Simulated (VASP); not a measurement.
Calculation: PBE GGA, VASP's PBE PAW potentials (set 64) (plane waves; VASP 6.6.1).

Gaps are without spin-orbit coupling.

```yaml
volume_per_atom: 27.05 Å³/atom
band gap (over mesh and band path): 0.49 eV
smallest direct gap (over mesh and band path): 0.49 eV
hill_bulk_modulus: 53.1 GPa
hill_shear_modulus: 305 kbar
```

Question: Which relaxed crystal gives these values?
A. PbS, Fm-3m (225)
B. NaH, Fm-3m (225)
C. CaSe, Fm-3m (225)
D. CsBr, Pm-3m (221)

Answer: A, PbS, Fm-3m (225)
